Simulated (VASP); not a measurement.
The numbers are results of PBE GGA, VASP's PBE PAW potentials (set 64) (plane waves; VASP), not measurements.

Input for VASP

**INCAR**
```
! general
SYSTEM  = ZnCu2GeS4
PREC    = Accurate
ENCUT   = 300
LREAL   = .False.
LASPH   = .True.

! electronic loop
EDIFF   = 1E-6
NELM    = 100
ALGO    = Normal
LMAXMIX = 4

! smearing
ISMEAR  = -1
SIGMA   = 0.05

! functional
GGA     = PE

! ions
ISIF    = 2

! output
LWAVE   = .False.
LCHARG  = .False.
```

File KPOINTS:
```
Automatic
0
Gamma
5 5 5
```

File POSCAR:
```
ZnCu2GeS4
1.0
 -2.5322060000   2.5322060000   5.0723460000
  2.5322060000  -2.5322060000   5.0723460000
  2.5322060000   2.5322060000  -5.0723460000
Cu Zn Ge S
2 1 1 4
Direct
  0.0000000000   0.0000000000   0.0000000000
  0.7500000000   0.2500000000   0.5000000000
  0.2500000000   0.7500000000   0.5000000000
  0.5000000000   0.5000000000   0.0000000000
  0.6290000000   0.6280000000   0.5130000000
  0.1150000000   0.1160000000   0.4870000000
  0.3720000000   0.8850000000   0.0010000000
  0.8840000000   0.3710000000   0.9990000000
```

POTCAR, in this order: Cu Zn Ge_d S (PBE.64 set). Program: vasp_std.

At this cut-off the stress carries a Pulay error, which pulls relaxed volumes low.

Problem. Predict the energy per atom (σ→0), pressure, band gap (on the k-mesh).

Solution. 
```
Quantity                          Result
------------------------  --------------
energy per atom (σ→0)     -3.995 eV/atom
band gap (on the k-mesh)         0.83 eV
pressure                       16.28 GPa
```

**OSZICAR**
```
...
DAV:  11    -0.319568936253E+02    0.47132E-04   -0.14089E-02  3044   0.184E+00    0.200E-01
DAV:  12    -0.319570055526E+02   -0.11193E-03   -0.43213E-03  2812   0.148E+00    0.103E-01
DAV:  13    -0.319571448773E+02   -0.13932E-03   -0.10057E-03  2796   0.570E-01    0.689E-02
DAV:  14    -0.319571577307E+02   -0.12853E-04   -0.45030E-04  2724   0.450E-01    0.374E-02
DAV:  15    -0.319571580259E+02   -0.29522E-06   -0.11885E-04  2828   0.194E-01    0.143E-02
DAV:  16    -0.319571584309E+02   -0.40506E-06   -0.25855E-05  3004   0.926E-02    0.796E-03
DAV:  17    -0.319571589598E+02   -0.52888E-06   -0.77684E-06  2308   0.310E-02
   1 F= -.31957159E+02 E0= -.31957156E+02  d E =-.623194E-05
```

The structure was generated: ZnCu2GeS4 was put into an ordered model structure, which need not be its known phase. The model's lattice was scaled by 0.98 before the run, which makes the volume 5.9 % smaller, and the cell was then held fixed. The unscaled model cell had not been relaxed and was already too small, so the pressure doesn't come from the scaling alone. The energy and gap are those of a strongly compressed cell, as the pressure shows.
